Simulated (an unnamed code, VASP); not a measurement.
Two plane-wave programs on NbSeS

INCAR

```
PREC = Accurate
ENCUT = 520
EDIFF = 1E-7
ISMEAR = 0
SIGMA = 0.1
LREAL = False
LASPH = True
NELM = 60
ALGO = Normal
ISIF = 2
LWAVE = False
LCHARG = True
LDIPOL = True
IDIPOL = 3
DIPOL = 0.5 0.5 0.500
GGA = PE
IVDW = 12
LELF = True
LVHAR = True
LVACPOTAV = True
NBANDS = 20
```

Contents of KPOINTS:

```
Automatic mesh
0
Gamma
  6 6 1
```

Contents of POSCAR:

```
NbSeS
1.0
    3.7457174400      0.0000000000      0.0000000000
   -1.8728587200      3.2438864584      0.0000000000
    0.0000000000      0.0000000000     32.0000000000
Nb S Se
1 1 1
Direct
    0.0000000000      0.0000000000      0.5000000000
    0.3333333333      0.6666666667      0.5496401825
    0.6666666667      0.3333333333      0.4503598175
```

Input for the unnamed code:

```yaml
crystal:
  lattice:
    - [3.74571744, 0.0, 0.0]
    - [-1.87285872, 3.2438864584, 0.0]
    - [0.0, 0.0, 32.0]
  atoms:
    - { symbol: Nb, position: [0.0, 0.0, 0.5] }
    - { symbol: S, position: [0.3333333333, 0.6666666667, 0.5496401825] }
    - { symbol: Se, position: [0.6666666667, 0.3333333333, 0.4503598175] }
  periodic: [true, true, false]
basis:
  ecutwfc: 420
kpoints:
  mp_grid: { grid: [6, 6, 1] }
hamiltonian:
  xc: pbe
  dispersion: d3bj
scf:
  occupations: { method: gaussian, width: 0.1 }
output:
  forces: true
  stress: true
  eigenvalues: true
```

The cell was built by a generator and needn't be a form met in nature.

Alike in both runs: task single point; functional PBE; dispersion D3(BJ); k mesh 6 × 6 × 1; occupations gaussian, width 0.1 eV; no spin polarisation.

|  | VASP | unnamed code |
| --- | --- | --- |
| version | VASP 6.6.1 | unnamed code |
| potentials or method | VASP PAW PBE potentials, release 64 (Nb_sv, S, Se) | scalar-relativistic, plane waves, PAW |
| plane-wave cutoff (eV) | 520 | 420 |
| valence electrons in the cell | 25 | 35 |

The unnamed code gave:

* gap on the k mesh at the Fermi level (eV): none
* rms of the force components (eV/Å): 0.862
* work function, face that differs most (eV): 5.62

Question: Which values does VASP return?

Answer: gap on the k mesh at the Fermi level (eV): none; rms of the force components (eV/Å): 0.867; work function, face that differs most (eV): 5.61.

Atom by atom the forces differ by 0.005 eV/Å (rms over components). A gap of «none» marks a metal or a gap that the smearing closes. The two sets of potentials don't hold the same shells in valence.
